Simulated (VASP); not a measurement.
# LuZr3 (Pm-3m) in VASP: single point with LDA

Aim: the single point of LuZr3 with LDA.

Everything below comes from runs of VASP 6.6.1. Logs are shortened: lines on timing, memory, paths and dates and some standing lists are left out, and cuts for length are marked.

## Step 1: The cell of the first run

The structure is cubic, space group Pm-3m (No. 221). The conventional cell has a = 4.208 Å, b = 4.208 Å, c = 4.208 Å, α = 90.00°, β = 90.00°, γ = 90.00°. Zr (site symmetry 4/mmm) has 8 Zr at 2.98 Å and 4 Lu at 2.98 Å within 3.9 Å. Within 3.9 Å of Lu (site symmetry m-3m) lie 12 Zr at 2.98 Å.

## Step 2: Single point, LDA

POSCAR reads:

```
LuZr3
1.0
    4.2079330000      0.0000000000      0.0000000000
    0.0000000000      4.2079330000      0.0000000000
    0.0000000000      0.0000000000      4.2079330000
Zr Lu
3 1
Direct
    0.0000000000      0.5000000000      0.5000000000
    0.5000000000      0.0000000000      0.5000000000
    0.5000000000      0.5000000000      0.0000000000
    0.0000000000      0.0000000000      0.0000000000
```

INCAR.step1 reads:

```
SYSTEM = LuZr3
PREC = Accurate
ENCUT = 520
EDIFF = 1E-6
ISMEAR = -1
SIGMA = 0.1
LREAL = .FALSE.
LASPH = .TRUE.
NELM = 120
ALGO = Normal
ISIF = 2
LWAVE = .FALSE.
LCHARG = .TRUE.
LMAXMIX = 4
GGA = CA
NBANDS = 38
GGA_COMPAT = .FALSE.
NEDOS = 2001
LORBIT = 11
```

KPOINTS.step1 reads:

```
Automatic mesh
0
G
  8 8 8
  0 0 0
```

INCAR.step2 reads:

```
SYSTEM = LuZr3
PREC = Accurate
ENCUT = 520
EDIFF = 1E-6
ISMEAR = -5
SIGMA = 0.1
LREAL = .FALSE.
LASPH = .TRUE.
NELM = 120
ALGO = Normal
ISIF = 2
LWAVE = .FALSE.
LCHARG = .FALSE.
LMAXMIX = 4
GGA = CA
LORBIT = 10
NBANDS = 38
NEDOS = 2001
ICHARG = 11
GGA_COMPAT = .FALSE.
```

KPOINTS.step2 reads:

```
Automatic mesh
0
G
  12 12 12
  0 0 0
```

Potentials or basis: VASP PAW PBE potentials, release 64 (Zr_sv, Lu).

Started as:

```console
cat potpaw_PBE.64/Zr_sv/POTCAR potpaw_PBE.64/Lu/POTCAR > POTCAR
cp INCAR.step1 INCAR
cp KPOINTS.step1 KPOINTS
mpirun -np 1 vasp_std > vasp.out
cp INCAR.step2 INCAR
cp KPOINTS.step2 KPOINTS
mpirun -np 1 vasp_std > vasp.out
```

OUTCAR:

```text
SYSTEM = LuZr3
   PREC = Accurate
   ENCUT = 520
   EDIFF = 1E-6
   ISMEAR = -5
   LREAL = .FALSE.
   LASPH = .TRUE.
   NELM = 120
   ISIF = 2
   GGA = CA
   LORBIT = 10
   ICHARG = 11

 ion  position               nearest neighbor table
   1  0.000  0.500  0.500-   2 2.98   3 2.98   4 2.98   3 2.98   4 2.98   2 2.98   4 2.98   4 2.98
                             2 2.98   3 2.98   3 2.98   2 2.98
   2  0.500  0.000  0.500-   1 2.98   3 2.98   4 2.98   3 2.98   4 2.98   1 2.98   3 2.98   3 2.98
                             1 2.98   4 2.98   4 2.98   1 2.98
   3  0.500  0.500  0.000-   1 2.98   2 2.98   4 2.98   1 2.98   2 2.98   2 2.98   4 2.98   2 2.98
                             1 2.98   4 2.98   1 2.98   4 2.98
   4  0.000  0.000  0.000-   1 2.98   2 2.98   3 2.98   1 2.98   2 2.98   1 2.98   3 2.98   1 2.98
                             2 2.98   3 2.98   2 2.98   3 2.98

  LATTYP: Found a simple cubic cell.
 ALAT       =     4.2079330000

  Lattice vectors:

 A1 = (   4.2079330000,   0.0000000000,   0.0000000000)
 A2 = (   0.0000000000,   4.2079330000,   0.0000000000)
 A3 = (   0.0000000000,   0.0000000000,   4.2079330000)

Analysis of symmetry for initial positions (statically):
=====================================================================
 Subroutine PRICEL returns:
 Original cell was already a primitive cell.

 Routine SETGRP: Setting up the symmetry group for a
 simple cubic supercell.

 Subroutine GETGRP returns: Found 48 space group operations
 (whereof 48 operations were pure point group operations)
 out of a pool of 48 trial point group operations.

The static configuration has the point symmetry O_h .

Analysis of symmetry for dynamics (positions and initial velocities):
=====================================================================
 Subroutine PRICEL returns:
 Original cell was already a primitive cell.

 Routine SETGRP: Setting up the symmetry group for a
 simple cubic supercell.

 Subroutine GETGRP returns: Found 48 space group operations
 (whereof 48 operations were pure point group operations)
 out of a pool of 48 trial point group operations.

The dynamic configuration has the point symmetry O_h .

 Subroutine INISYM returns: Found 48 space group operations
 (whereof 48 operations are pure point group operations),
 and found     1 'primitive' translations

----------------------------------------------------------------------------------------

                                     Primitive cell

  volume of cell :      74.5086

  direct lattice vectors                    reciprocal lattice vectors
     4.207933000  0.000000000  0.000000000     0.237646369  0.000000000  0.000000000
     0.000000000  4.207933000  0.000000000     0.000000000  0.237646369  0.000000000
     0.000000000  0.000000000  4.207933000     0.000000000  0.000000000  0.237646369

  length of vectors
     4.207933000  4.207933000  4.207933000     0.237646369  0.237646369  0.237646369

  position of ions in fractional coordinates (direct lattice)
     0.000000000  0.500000000  0.500000000
     0.500000000  0.000000000  0.500000000
     0.500000000  0.500000000  0.000000000
     0.000000000  0.000000000  0.000000000

  ion indices of the primitive-cell ions
   primitive index   ion index
                 1           1
                 2           2
                 3           3
                 4           4

----------------------------------------------------------------------------------------

 KPOINTS: Automatic mesh

Automatic generation of k-mesh.
 Grid dimensions read from file:
 generate k-points for:   12   12   12

 Generating k-lattice:

  Cartesian coordinates                     Fractional coordinates (reciprocal lattice)
     0.019803864  0.000000000  0.000000000     0.083333333  0.000000000  0.000000000
     0.000000000  0.019803864  0.000000000     0.000000000  0.083333333  0.000000000
     0.000000000  0.000000000  0.019803864     0.000000000  0.000000000  0.083333333

  Length of vectors
     0.019803864  0.019803864  0.019803864

  Shift w.r.t. Gamma in fractional coordinates (k-lattice)
     0.000000000  0.000000000  0.000000000

 TETIRR: Found    854 inequivalent tetrahedra from    10368

 Subroutine IBZKPT returns following result:
 ===========================================

 Found     84 irreducible k-points:

 Following reciprocal coordinates:
            Coordinates               Weight
  0.000000  0.000000  0.000000      1.000000
  0.083333  0.000000  0.000000      6.000000
  0.166667  0.000000  0.000000      6.000000
  0.250000  0.000000  0.000000      6.000000
  0.333333  0.000000  0.000000      6.000000
  0.416667  0.000000  0.000000      6.000000
[... 16 lines left out ...]
  0.333333  0.333333  0.000000     12.000000
  0.416667  0.333333  0.000000     24.000000
 [... further k-points ...]
   k-points           NKPTS =     84   k-points in BZ     NKDIM =     84   number of bands    NBANDS=     38
   number of dos      NEDOS =   2001   number of ions     NIONS =      4
   total plane-waves  NPLWV =  32768
   dimension x,y,z NGX =    32 NGY =   32 NGZ =   32
   dimension x,y,z NGXF=    64 NGYF=   64 NGZF=   64
   ions per type =               3   1
   NGX,Y,Z   is equivalent  to a cutoff of  12.64, 12.64, 12.64 a.u.
   NGXF,Y,Z  is equivalent  to a cutoff of  25.28, 25.28, 25.28 a.u.
 SYSTEM =  LuZr3
   PREC   = accura    normal or accurate (medium, high low for compatibility)
   ISTART =      0    job   : 0-new  1-cont  2-samecut
   ICHARG =     11    charge: 1-file 2-atom 10-const
   ISPIN  =      1    spin polarized calculation?
   LNONCOLLINEAR =      F non collinear calculations
   LSORBIT =      F    spin-orbit coupling
   LASPH  =      T    aspherical Exc in radial PAW
   ENCUT  =  520.0 eV  38.22 Ry    6.18 a.u.   7.82  7.82  7.82*2*pi/ulx,y,z
   NELM   =    120;   NELMIN=  2; NELMDL=  0     # of ELM steps
   EDIFF  = 0.1E-05   stopping-criterion for ELM
   LREAL  =      F    real-space projection
   EDIFFG = 0.1E-04   stopping-criterion for IOM
   NSW    =      0    number of steps for IOM
   IBRION =     -1    ionic relax: 0-MD 1-quasi-New 2-CG
   NFREE  =      0    steps in history (QN), initial steepest desc. (CG)
   ISIF   =      2    stress and relaxation
   ISYM   =      2    0-nonsym 1-usesym 2-fastsym
   POTIM  = 0.5000    time-step for ionic-motion
   TEBEG  =    0.0;   TEEND  =   0.0 temperature during run
   PSTRESS=    0.0 pullay stress
   NELECT =      61.0000    total number of electrons
   NUPDOWN=      -1.0000    fix difference up-down
   EMIN   =  10.00;   EMAX   =-10.00  energy-range for DOS
   EFERMI =   0.00;   METHOD = LEGACY
   ISMEAR =    -5;   SIGMA  =   0.10  broadening in eV -4-tet -1-fermi 0-gaus
   EFERMI_NEDOS =   21; number of points for ismear=-14 and -15
   IALGO  =     38    algorithm
   IMIX   =      4    mixing-type and parameters
     AMIX     =   0.40;   BMIX     =  1.00
     AMIX_MAG =   1.60;   BMIX_MAG =  1.00
  volume/ion in A,a.u.               =      18.63       125.70
  Fermi-wavevector in a.u.,A,eV,Ry     =   1.531496  2.894108 31.912206  2.345481
  Thomas-Fermi vector in A             =   2.638833
   LORBIT       =     10    0 simple, 1 ext, 2 COOP (PROOUT), +10 PAW based schemes
   GGA     = CA    functional components
   LHFCALC =     F    Hartree Fock is set to
   AEXX    =    0.0000 exact exchange contribution
   IVDW    =     0    specifies the selected vdW correction
   LEPSILON=     F    determine dielectric tensor
   LRPA    =     F    only Hartree local field effects (RPA)
 non-spin polarized calculation
 Fermi weights with tetrahedron method with Bloechl corrections
  energy-cutoff  :      520.00
  volume of cell :       74.51
 maximum number of plane-waves:      2028
 NGX is ok and might be reduce to    32

 number of electron      60.9999981 magnetization

 Free energy of the ion-electron system (eV)
  ---------------------------------------------------
  ext. energy  EPLUGINS =         0.00000000
  ---------------------------------------------------
  free energy    TOTEN  =       -32.05726029 eV

  energy without entropy =      -32.05726029  energy(sigma->0) =      -32.05726029

 E-fermi :   9.4958     XC(G=0): -12.6213

 val. band max:        9.5698450923   @ k =   0.5000   0.4167   0.1667
 cond. band min:       9.3615689446   @ k =   0.5000   0.5000   0.0000
 fundamental gap:     -0.2082761478
 Fermi energy:         9.4957966998

 k-point     1 :       0.0000    0.0000    0.0000
  band No.  band energies     occupation
      1     -45.5504      2.00000
      2     -38.5577      2.00000
      3     -38.2088      2.00000
      4     -38.2088      2.00000
      5     -17.6320      2.00000
      6     -17.6320      2.00000
[... 30 lines left out ...]
     37      14.2473      0.00000
     38      14.2473      0.00000

 k-point     2 :       0.0833    0.0000    0.0000
  band No.  band energies     occupation
      1     -45.5503      2.00000
      2     -38.5527      2.00000
      3     -38.2143      2.00000
      4     -38.2087      2.00000
      5     -17.6146      2.00000
      6     -17.6146      2.00000
[... 30 lines left out ...]
     37      14.0058      0.00000
     38      14.0265      0.00000

 k-point     3 :       0.1667    0.0000    0.0000
  band No.  band energies     occupation
      1     -45.5499      2.00000
      2     -38.5382      2.00000
      3     -38.2301      2.00000
      4     -38.2084      2.00000
      5     -17.5630      2.00000
      6     -17.5630      2.00000
[... 30 lines left out ...]
     37      13.4501      0.00000
     38      14.1086      0.00000

 k-point     4 :       0.2500    0.0000    0.0000
  band No.  band energies     occupation
      1     -45.5495      2.00000
      2     -38.5155      2.00000
      3     -38.2545      2.00000
      4     -38.2080      2.00000
      5     -17.4802      2.00000
      6     -17.4802      2.00000
[... 30 lines left out ...]
     37      12.8043      0.00000
     38      14.1357      0.00000
[... 703 lines left out ...]
      4     -38.2420      2.00000
      5     -17.2366      2.00000
      6     -17.2308      2.00000
[... 30 lines left out ...]
     37      12.6740      0.00000
     38      12.7202      0.00000

 k-point    23 :       0.3333    0.3333    0.0000
  band No.  band energies     occupation
      1     -45.5478      2.00000
      2     -38.4266      2.00000
      3     -38.2975      2.00000
      4     -38.2557      2.00000
      5     -17.3040      2.00000
      6     -17.2739      2.00000
[... 30 lines left out ...]
     37      12.1619      0.00000
     38      12.8020      0.00000

 k-point    24 :       0.4167    0.3333    0.0000
  band No.  band energies     occupation
      1     -45.5475      2.00000
      2     -38.4009      2.00000
      3     -38.3145      2.00000
      4     -38.2645      2.00000
      5     -17.2913      2.00000
      6     -17.2237      2.00000
[... 30 lines left out ...]
     37      12.4387      0.00000
     38      12.5029      0.00000

 [... further k-points ...]

------------------------ aborting loop because EDIFF is reached ----------------------------------------

  FORCE on cell =-STRESS in cart. coord.  units (eV):
  Direction    XX          YY          ZZ          XY          YZ          ZX
  --------------------------------------------------------------------------------------
  -------------------------------------------------------------------------------------
  Total       10.3297153     10.3297153     10.3297153     -0.0000000     -0.0000000     -0.0000000
  in kB      222.1224665    222.1224665    222.1224665     -0.0000000     -0.0000000     -0.0000000
  external PRESSURE =     222.1224665 kB  Pullay stress =       0.0000000 kB

 VOLUME and BASIS-vectors are now :
 -----------------------------------------------------------------------------
  energy-cutoff  :      520.00
  volume of cell :       74.51
      direct lattice vectors                 reciprocal lattice vectors
     4.207933000  0.000000000  0.000000000     0.237646369  0.000000000  0.000000000
     0.000000000  4.207933000  0.000000000     0.000000000  0.237646369  0.000000000
     0.000000000  0.000000000  4.207933000     0.000000000  0.000000000  0.237646369

 POSITION                                       TOTAL-FORCE (eV/Angst)
 -----------------------------------------------------------------------------------
      0.00000      2.10397      2.10397         0.000000      0.000000      0.000000
      2.10397      0.00000      2.10397         0.000000      0.000000      0.000000
      2.10397      2.10397      0.00000         0.000000      0.000000      0.000000
      0.00000      0.00000      0.00000         0.000000      0.000000      0.000000
 -----------------------------------------------------------------------------------
    total drift:                               -0.000000     -0.000000     -0.000000

  FREE ENERGIE OF THE ION-ELECTRON SYSTEM (eV)
  ---------------------------------------------------
  free  energy   TOTEN  =       -32.0572602912 eV

  energy  without entropy=      -32.0572602912  energy(sigma->0) =      -32.05726029

 total charge

# of ion       s       p       d       f       tot
--------------------------------------------------
    1        2.273   5.943   1.992   0.000  10.207
    2        2.273   5.943   1.992   0.000  10.207
    3        2.273   5.943   1.992   0.000  10.207
    4        2.423   6.097   1.352  13.983  23.855
--------------------------------------------------
tot          9.241  23.926   7.327  13.983  54.477
```

It took 2.7 min on 1 thread of Intel Xeon 8481C, shared host; peak memory 0.32 GiB.

What came out:

* Valence electrons inside the program's atomic spheres: Zr 10.21; Lu 23.86

Levels at points of the mesh, in eV from the Fermi level:
```tsv
k point	band 27	band 28	band 29	band 30	band 31	band 32	band 33	band 34
(0.00, 0.00, 0.00)	-3.80	-2.93	-2.93	-2.93	1.27	1.27	1.27	4.50
(0.50, 0.00, 0.00)	-2.02	-1.48	-1.05	-0.35	-0.35	-0.04	-0.04	1.52
(0.50, 0.50, 0.00)	-1.32	-0.47	-0.46	-0.42	-0.42	-0.27	-0.13	-0.13
(0.50, 0.50, 0.50)	-3.39	0.63	0.63	0.63	1.00	1.00	1.00	1.44
```

Caveat: the PAW data sets were made with another functional, which shifts forces and pressure a little; spin-orbit coupling is left out, which moves the levels of the heavy elements.
